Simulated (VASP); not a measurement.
Input:

```
CELL_PARAMETERS angstrom
      1.61445    -2.79630     0.00000
      1.61445     2.79630     0.00000
      0.00000     0.00000     5.17331
ATOMIC_POSITIONS crystal
  Zr 0.33333 0.66667 0.25000
  Zr 0.66667 0.33333 0.75000
```

Calculation: PBE GGA, VASP's PBE PAW potentials (set 64) (plane waves; VASP). Settings: 480 eV cut-off, 18×18×10 Γ-centred mesh, first-order Methfessel-Paxton smearing of 0.10 eV, potentials Zr_sv.

Each row applies one change to this cell, which was relaxed at other settings and keeps the small stress of the first row; at a fixed cut-off the stress holds a Pulay part, so it need not integrate to ΔE exactly. Stress is in GPa, positive when the cell is compressed.

```
change                      ΔE (meV/atom)         σxx         σyy         σzz  largest shear component, with its sign (GPa)  largest force (eV/Å)
--------------------------  -------------  ----------  ----------  ----------  --------------------------------------------  --------------------
none                                  0.0        0.27        0.27        0.07                                          0.00                 0.000
isotropic strain of +0.5 %            1.0       -1.07       -1.07       -1.35                                          0.00                 0.000
isotropic strain of -0.5 %            2.1        1.69        1.69        1.57                                          0.00                 0.000
isotropic strain of +1.0 %            4.9       -2.35       -2.35       -2.69                                          0.00                 0.000
isotropic strain of -1.0 %     (withheld)  (withheld)  (withheld)  (withheld)                                    (withheld)            (withheld)
isotropic strain of +1.5 %           11.8       -3.56       -3.56       -3.96                                          0.00                 0.000
isotropic strain of -1.5 %           15.9        4.75        4.75        4.83                                          0.00                 0.000
isotropic strain of +2.0 %           21.4       -4.72       -4.72       -5.17                                          0.00                 0.000
isotropic strain of -2.0 %           27.8        6.40        6.40        6.60                                          0.00                 0.000
isotropic strain of +2.5 %           33.7       -5.80       -5.80       -6.30                                          0.00                 0.000
isotropic strain of -2.5 %           43.2        8.13        8.13        8.49                                          0.00                 0.000
isotropic strain of +3.0 %           48.6       -6.83       -6.83       -7.37                                          0.00                 0.000
isotropic strain of -3.0 %     (withheld)  (withheld)  (withheld)  (withheld)                                    (withheld)            (withheld)
```

Complete the blanks.

- isotropic strain of -3.0 %, ΔE (meV/atom): 62.2
- isotropic strain of -3.0 %, σxx: 9.95
- isotropic strain of -3.0 %, σyy: 9.95
- isotropic strain of -3.0 %, σzz: 10.50
- isotropic strain of -3.0 %, largest shear component, with its sign (GPa): 0.00
- isotropic strain of -3.0 %, largest force (eV/Å): 0.000
- isotropic strain of -1.0 %, ΔE (meV/atom): 7.4
- isotropic strain of -1.0 %, σxx: 3.18
- isotropic strain of -1.0 %, σyy: 3.18
- isotropic strain of -1.0 %, σzz: 3.15
- isotropic strain of -1.0 %, largest shear component, with its sign (GPa): 0.00
- isotropic strain of -1.0 %, largest force (eV/Å): 0.000

Failed runs are left out, and for metals the shear rows, which the mesh's noise covers.

The compound is Zr in the hcp structure.
